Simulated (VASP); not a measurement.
From an unnamed-code input to VASP: SiPbO3 (distorted cubic perovskite)

Unnamed-code input

```yaml
crystal:
  lattice:
    - [3.5976, 0.023, 0.0319]
    - [0.023, 3.666, 0.0062]
    - [0.0319, 0.0062, 3.6296]
  atoms:
    - { symbol: Pb, position: [0.9407, 0.03, 0.0364] }
    - { symbol: Si, position: [0.4718, 0.5028, 0.5156] }
    - { symbol: O, position: [0.5212, 0.5064, 0.0317] }
    - { symbol: O, position: [0.504, 0.0217, 0.4511] }
    - { symbol: O, position: [0.9808, 0.4658, 0.5188] }
kpoints:
  mp_grid: { grid: [6, 6, 6] }
hamiltonian:
  xc: pbesol
scf:
  occupations: { method: fermi_dirac, width: 0.02 }
  n_extra_bands: 5
output:
  forces: true
  stress: true
  eigenvalues: true
```

**Question.** Write VASP inputs for this cell and level of theory.

**Answer.** 

INCAR

```
NSW = 0
EDIFF = 1E-7
ISMEAR = -1
IBRION = -1
NELM = 120
LREAL = .FALSE.
SIGMA = 0.02
PREC = Accurate
NBANDS = 26
LASPH = .TRUE.
LWAVE = .FALSE.
LCHARG = .FALSE.
GGA = PS
ISIF = 2
ENCUT = 520
```

KPOINTS

```
KPOINTS created by Atomic Simulation Environment
0
Gamma
6 6 6
0 0 0
```

POSCAR

```
Pb Si O
 1.0000000000000000
     3.5975999999999999    0.0230000000000000    0.0319000000000000
     0.0230000000000000    3.6659999999999999    0.0062000000000000
     0.0319000000000000    0.0062000000000000    3.6295999999999999
 Pb  Si  O
   1   1   3
Cartesian
  3.3861134800000001  0.1318417800000000  0.1623117700000000
  1.7253597199999999  1.8573129200000000  1.8895895399999998
  1.8877275500000001  1.8686465399999996  0.1348242800000000
  1.8280795900000000  0.0939410200000000  1.6535247000000000
  3.5557892000000000  1.7333977599999999  1.9172119600000002
```

VASP ran with the recommended PBE PAW datasets (36 valence electrons in the cell). Other inputs would serve too.

```json
{"": "gap between bands v and c on the k mesh", "unnamed code": "1.99 eV", "VASP": "1.99 eV"}
{"": "least direct gap on the k mesh", "unnamed code": "3.22 eV", "VASP": "3.22 eV"}
{"": "pressure", "unnamed code": "24.9 GPa", "VASP": "25.4 GPa"}
{"": "largest force", "unnamed code": "3.91 eV/Å", "VASP": "3.94 eV/Å"}
```

Datasets and cutoffs are each program's own. VASP's cell holds 36 valence electrons and the unnamed code's 36. The unnamed code's stress includes a Pulay correction; VASP's doesn't.

Time and hardware: the PBEsol single point behind this (5 atoms in its input) took 89 s of wall time on one MPI rank of Intel Xeon Platinum 8488C. Command: `mpirun -np 1 vasp_std`. The host was shared with other jobs.
